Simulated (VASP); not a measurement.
Here is the system:

```
CELL_PARAMETERS angstrom
      0.00000     2.92470     2.99397
      2.86045     0.00000     2.99397
      2.86045     2.92470     0.00000
ATOMIC_POSITIONS crystal
  In 0.00000 0.00000 0.00000
  P  0.23542 0.26458 0.26458
```

Computed with PBE GGA, VASP's PBE PAW potentials (set 64) (plane waves; VASP). Settings: 400 eV cut-off, 7×7×7 Γ-centred mesh, Gaussian smearing of 0.050 eV, potentials In_d P.

**Question.** Give the stress tensor in GPa (positive for a compressed cell).

**Answer.** 
```
 4.40   0.00   0.00
 0.00   3.92  -2.34
 0.00  -2.34   2.87
```
The pressure is its mean diagonal, 3.73 GPa.

The compound is InP in the zinc blende structure. The cell was not relaxed at this level, atoms are displaced from their ideal sites.
